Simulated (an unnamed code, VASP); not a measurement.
# CuF in two plane-wave programs, part 2 of 2

One calculation is typed for both programs; each brings its own data sets and cutoff. How far apart do they land? The cell is generated by rule, not measured, and may not be a known phase. The cell is taken from a series of runs on this material, whose earlier steps may have relaxed or scaled it; both programs get it as it stands.

VASP 6.6.1 and the unnamed code.

So far: The starting structure; VASP: single point, PBEsol.

The structure was built from a prototype and need not be the compound's stable phase.

## 3. The unnamed code: single point, PBEsol

Level of this step: the unnamed code beside VASP: Kohn-Sham DFT, plane waves, PBEsol (unnamed code).

The unnamed code runs on its default PAW (the set named soft_2) files.

The same cell, functional, mesh and smearing now go to the unnamed code, which takes its cutoff from its data sets.

Contents of input.yaml:

```yaml
crystal:
  lattice:
    - [4.0836402963, -2.3576853681, 0.0]
    - [4.0836355711, 2.3576935525, 0.0]
    - [0.0, 0.0, 6.4699573338]
  atoms:
    - { symbol: Cu, position: [0.3460859715, 0.3205806862, 5.7e-08] }
    - { symbol: Cu, position: [0.6539144809, 0.6666662422, -1.14e-07] }
    - { symbol: Cu, position: [1.02e-08, 0.0127526089, 5.7e-08] }
    - { symbol: Cu, position: [0.3205806952, 0.3460859804, 0.500000057] }
    - { symbol: Cu, position: [0.6794188524, 0.6666670911, 0.499999886] }
    - { symbol: Cu, position: [-1.02e-08, -0.0127526089, 0.500000057] }
    - { symbol: F, position: [0.6666666667, 0.3333333333, 0.274730077] }
    - { symbol: F, position: [0.0, 0.6666666667, 0.2005406321] }
    - { symbol: F, position: [0.3333333333, 0.0, 0.274730188] }
    - { symbol: F, position: [1.0, 0.3333333333, 0.7500000765] }
    - { symbol: F, position: [0.3333333333, 0.6666666667, 0.7499999581] }
    - { symbol: F, position: [0.6666666667, 0.0, 0.7499999654] }
kpoints:
  mp_grid: { grid: [9, 9, 6] }
hamiltonian:
  xc: pbesol
scf:
  occupations: { method: methfessel_paxton, width: 0.2 }
output:
  forces: true
  stress: true
  eigenvalues: true
```

Command:

```
dft run input.yaml --threads 4 --pin off --max-ram 7168MiB --backend cpu --events-out ev --progress --plain --runs-dir out
```

Numbers of over 12 decimals in the logs are rounded to 6 here.

The log of the run:

```text
Warning: the atoms were moved onto the symmetric positions of the space group found under crystal.symmetry.tolerance 1.0e-5 (fractional; no operation is sought that the atoms, as they stand in a round, miss by more than twice it, and no atom is moved by as much as it), and the run uses the moved positions. Before a round's move an operation carried an atom to 3.47e-6 Å from where it should land, the largest such dist [...]
Engine: dft, aarch64-unknown-linux-gnu
Pseudopotentials: kind: paw
Pseudopotential: Cu, paw, valence charge 19, recommended cutoff 420 eV (normal), Cu.paw
Pseudopotential: F, paw, valence charge 7, recommended cutoff 420 eV (normal), F.paw
Functional definition: PBEsol
  exchange = pbesol_x
  correlation = pbesol_c
Crystal: 12 atoms, lattice volume = 124.585 Å³
Basis set: ecut = 420 eV, 2427 PW (Γ), exchange–correlation on 64×64×90 points (8 copies of the dense FFT grid, shifted against one another)
Bands: 94, of which v1, the nominal top of the filled ones, is band 78 counted from 1 (77 counted from 0)
Symmetry: 6 space group operations
Space group: P31m (ITA 157), of the structure as read, at distance tolerance 5.0e-5 Å
k-points: 62 of 486 (time reversal used)
Non-local potential: Cu, projectors of the file, l = 0: 3, l = 1: 2, l = 2: 3, l = 3: 1
Non-local potential: F, projectors of the file, l = 0: 2, l = 1: 2, l = 2: 1
PAW form: soft (Blöchl's): semilocal exchange-correlation on the pseudo side does not see the compensation charge
PAW frozen core: Cu, regenerated for the run's functional, and the local potential with it (the file was generated under x = pbe(κ = 0.804, μ = 0.219515), c = pbe(β = 0.066725))
PAW frozen core: F, regenerated for the run's functional, and the local potential with it (the file was generated under x = pbe(κ = 0.804, μ = 0.219515), c = pbe(β = 0.066725))
PAW one-centre angular grid: Cu, 590 points (default); XC on 64 Gauss nodes
PAW one-centre angular grid: F, 110 points (default); XC on 64 Gauss nodes
Initial density: superposition of atomic densities (neutral atoms: chi_scale 0, normalization atom), corrected by the library's trained network
Initial wavefunctions: pseudopotential atomic-orbital guess
Functional: x = pbesol(κ = 0.804, μ = 0.123457), c = pbesol(β = 0.046)
SCF iter   1: F=—  HF=-44327.705523 eV  |F-HF|=—  |Δ(HF+E_count)|=         —  Δρ=2.26e-2  dr2=3.99e-1  ethr=1.77e-3  ⟨swp⟩=4.5  Hψ=17859  notcnv=0  defer=11
preconditioner: auto → LDOS  [metal: Δε(μ)=0.086 eV  Ē_g=12.394 eV  σ=0.200 eV  W_gap=0.35  n_scr=40 (ndim 8)  ℏωp=34.6 eV  f_vac=0.013  D(μ)=6.48/eV (n_scr^D=54)  β→1.0]
SCF iter   2: F=—  HF=-44328.037862 eV  |F-HF|=—  |Δ(HF+E_count)|=   3.32e-1  S|Δr|=    0.00e0  Δρ=4.82e-2  dr2=1.53e0  ethr=2.56e-4  ⟨swp⟩=2.0  Hψ=12007  notcnv=0  defer=579  recentre
SCF iter   3: F=—  HF=-44327.594065 eV  |F-HF|=—  |Δ(HF+E_count)|=   4.44e-1  S|Δr|=    0.00e0  Δρ=5.20e-3  dr2=2.81e-2  ethr=2.56e-4  ⟨swp⟩=2.0  Hψ=10500  notcnv=0  defer=579
SCF iter   4: F=—  HF=-44327.587084 eV  |F-HF|=—  |Δ(HF+E_count)|=   6.98e-3  S|Δr|=    0.00e0  Δρ=2.70e-3  dr2=6.35e-3  ethr=1.80e-5  ⟨swp⟩=2.3  Hψ=9633  notcnv=0  defer=344
SCF iter   5: F=—  HF=-44327.585865 eV  |F-HF|=—  |Δ(HF+E_count)|=   1.22e-3  S|Δr|=    0.00e0  Δρ=4.43e-4  dr2=1.61e-4  ethr=4.07e-6  ⟨swp⟩=2.0  Hψ=7165  notcnv=0  defer=344
SCF iter   6: F=—  HF=-44327.585851 eV  |F-HF|=—  |Δ(HF+E_count)|=   1.41e-5  S|Δr|=    0.00e0  Δρ=1.24e-4  dr2=1.56e-5  ethr=1.03e-7  ⟨swp⟩=2.0  Hψ=8199  notcnv=0  defer=344
SCF iter   7: F=—  HF=-44327.585830 eV  |F-HF|=—  |Δ(HF+E_count)|=   2.16e-5  S|Δr|=    0.00e0  Δρ=6.35e-5  dr2=6.16e-6  ethr=1.00e-8  ⟨swp⟩=2.0  Hψ=6748  notcnv=0  defer=344
SCF iter   8: F=—  HF=-44327.585829 eV  |F-HF|=—  |Δ(HF+E_count)|=   3.27e-7  S|Δr|=    0.00e0  Δρ=4.96e-5  dr2=3.59e-6  ethr=3.95e-9  ⟨swp⟩=1.0  Hψ=5251  notcnv=0  defer=344
SCF iter   9: F=—  HF=-44327.585829 eV  |F-HF|=—  |Δ(HF+E_count)|=   2.83e-7  S|Δr|=    0.00e0  Δρ=2.28e-5  dr2=1.01e-6  ethr=2.30e-9  ⟨swp⟩=1.0  Hψ=5251  notcnv=0  defer=344
SCF iter  10: F=—  HF=-44327.585829 eV  |F-HF|=—  |Δ(HF+E_count)|=   7.35e-8  S|Δr|=    0.00e0  Δρ=2.10e-5  dr2=3.71e-7  ethr=6.51e-10  ⟨swp⟩=2.1  Hψ=6954  notcnv=0  defer=344
SCF iter  11: F=-44327.585829 eV  HF=-44327.585829 eV  |F-HF|=3.61e-8  |Δ(HF+E_count)|=   5.51e-8  S|Δr|=    0.00e0  Δρ=6.56e-6  dr2=3.23e-8  ethr=6.41e-11  ⟨swp⟩=7.4  Hψ=25318  notcnv=0
SCF 1 converged in 11 iterations: F = -44327.585829 eV  dr2 = 3.23e-8
  greatest PAW one-centre occupation: 1.000 electrons in one spin orbital (limit 2), on the Cu atom at site 4 (counted from 0), in its partial waves of l = 0
SCF converged after 11 iterations
Stability not checked: this state was not tested for a lower state beside it, because cold or Methfessel-Paxton smearing, or corrected tetrahedra, fill the levels in a way that the test cannot read (fill_not_monotonic; see scf.lower_state_search)
Free energy (F): -44327.585829 eV
Harris-Foulkes:  -44327.585829 eV  (|F-HF|=3.61e-8)
Internal energy: -44327.618034 eV  (E = F + TS)
E sigma→0 (E₀):  -44327.593880 eV
Entropy (-TS):   0.032205 eV (2.684 meV/atom)
Fermi energy:    11.217114 eV
Step filling:    the computed levels leave a gap of 0.0025 eV = 0.0 smearing widths at the electron count; against every level under it full and every level over it empty, smearing changes F+E_penalty+E_count by +10.365 meV and its σ→0 estimate by +2.313 meV
--- Per-component energies (eV) ---
  E_band       = -2592.740219
  E_kinetic    = 3033.543744
  E_local      = -29806.698890  (includes V_loc(G=0)·N_el)
  E_nonlocal   = 2902.465451
  E_hartree    = 12905.866787
  E_xc         = -987.495152
  E_vxc        = -1276.744034  (∫ρ·V_xc dr)
  E_paw        = -11009.126007  (= ΣΔE_a)
  E_vpaw       = -3257.053868  (= ΣTr[D̂ρ^β])
  E_aug_tail   = 0.013603  (compensation charges beyond the density's cutoff)
  E_ewald      = -21367.679439
  E_core_change = 1.491869  (= ΣΔE_core)
  E_smearing   = 0.032205  (= −TS)
  E_closure    = 0.000000  (closes the sum)
  Σ components = -44327.585829   (vs F -44327.585829, Δ=0.00e0)
--- Forces (eV/Å), atoms counted from 1 ---
  atom   1  Cu     0.00000033    -0.33378338    -0.16887092
  atom   2  Cu    -0.28906505     0.16689140    -0.16887092
  atom   3  Cu     0.28906472     0.16689198    -0.16887092
  atom   4  Cu    -0.00000016     0.16192556     0.13410178
  atom   5  Cu     0.14023173    -0.08096264     0.13410178
  atom   6  Cu    -0.14023157    -0.08096292     0.13410178
  atom   7  F      0.00000000     0.00000000     0.11288939
  atom   8  F     -0.00000000    -0.00000000    -0.13484763
  atom   9  F      0.00000000     0.00000000     0.11288939
  atom  10  F     -0.03261882    -0.01883253     0.00445329
  atom  11  F      0.03261886    -0.01883246     0.00445329
  atom  12  F     -0.00000004     0.03766499     0.00445329
  max |Σ_I F_I| component: 1.64e-5 eV/Å
--- Stress (GPa, compression-positive) ---
        1.069240       0.000000       0.000000
        0.000000       1.069240      -0.000000
        0.000000      -0.000000       1.166642
  P = ⅓ Tr σ = 1.1017 GPa (11.017 kbar)
--- Band table (eV; the first three rows and the last of 62) ---
  k-point 0: bands = [... 74 lower, 10.7701, 10.9403, 10.9578, 10.9816, 10.9816, 14.2749, 16.4839, 17.8614, ... 12 higher]
  k-point 1: bands = [... 74 lower, 10.7613, 11.0157, 11.0302, 11.0461, 11.0461, 13.7351, 16.9599, 17.7692, ... 12 higher]
  k-point 2: bands = [... 74 lower, 10.9170, 11.1384, 11.1492, 11.1492, 11.1800, 12.7524, 17.3743, 17.6040, ... 12 higher]
  k-point 61: bands = [... 74 lower, 10.8182, 10.9892, 11.0223, 11.0223, 13.0175, 13.0702, 13.0702, 14.7836, ... 12 higher]
```

Wall time 20 s (4 threads of Arm Neoverse V2, shared host); peak memory 0.83 GiB.

The column dr2 measures how far the density is from self-consistency, as an energy; F and HF (Harris–Foulkes) agree once it is small.

The run ends at a pressure of 1.10 GPa, with forces up to 0.37 eV/Å.

## 4. Differences

Known differences besides the PAW data sets themselves: the data sets differ in valence electrons: 156 a cell in the unnamed code, 108 in VASP; the data sets hold 156 valence electrons in the unnamed code (default PAW (the set named soft_2) files) and 108 in VASP; the cutoff is 420 eV in the unnamed code and 600 eV in VASP; the unnamed code makes its cores anew for this functional, VASP keeps those of its PBE data sets. Total energies have different zeros and are not compared.

The two programs side by side:

| quantity | unnamed code | VASP | difference |
| --- | --- | --- | --- |
| pressure (GPa) | 1.10 | 1.06 | +0.05 |

Forces on 10 of the 12 atoms, picked by the larger force of the two programs (eV/Å; atoms numbered as in POSCAR):

| atom | unnamed code x, y, z | VASP x, y, z |
| --- | --- | --- |
| Cu1 | 0.000, -0.334, -0.169 | 0.000, -0.350, -0.174 |
| Cu2 | -0.289, 0.167, -0.169 | -0.304, 0.175, -0.174 |
| Cu3 | 0.289, 0.167, -0.169 | 0.304, 0.175, -0.174 |
| Cu4 | 0.000, 0.162, 0.134 | 0.000, 0.169, 0.140 |
| Cu5 | 0.140, -0.081, 0.134 | 0.147, -0.085, 0.140 |
| Cu6 | -0.140, -0.081, 0.134 | -0.147, -0.085, 0.140 |
| F7 | 0.000, 0.000, 0.113 | 0.000, 0.000, 0.082 |
| F8 | 0.000, 0.000, -0.135 | 0.000, 0.000, -0.077 |
| F9 | 0.000, 0.000, 0.113 | 0.000, 0.000, 0.082 |
| F10 | -0.033, -0.019, 0.004 | -0.032, -0.019, 0.005 |

The forces differ by 13 meV/Å r.m.s., which is 10.1 % of the r.m.s. force of 0.13 eV/Å (both taken over all components).

## 5. What moves the difference

The difference is large enough to ask for its cause, so further runs change the set-up of one program at a time, as the table lists.

| run | r.m.s. force difference (meV/Å) |
| --- | --- |
| as above | 13 |
| VASP with the data sets Cu_sv_GW and F and a cutoff of 700 eV | 5.0 |

## 6. Summary of results

- r.m.s. force difference (single point, PBEsol): 13 meV/Å

What this shows: The r.m.s. force difference is 13 meV/Å (single point, PBEsol), beyond the 12 meV/Å picked in this series as the mark of a large difference. For single point, PBEsol: with VASP with the data sets Cu_sv_GW and F and a cutoff of 700 eV the r.m.s. force difference shrinks in size, from 13 to 5.0 meV/Å. How closely two codes agree says nothing of how well the functional describes the real material.

[Lines on the potential files, build, host, timing and source positions are cut from VASP's logs without a mark.]

[Logs are printed without paths, hosts, clocks, repeated set-up lines and the standing remarks that a program may print on its own settings, such as how far it seeks lower states.]

[Hosts, paths, dates, database ids (printed as entryN), source tags and the programs' standing remarks are cut or masked in the printed files.]
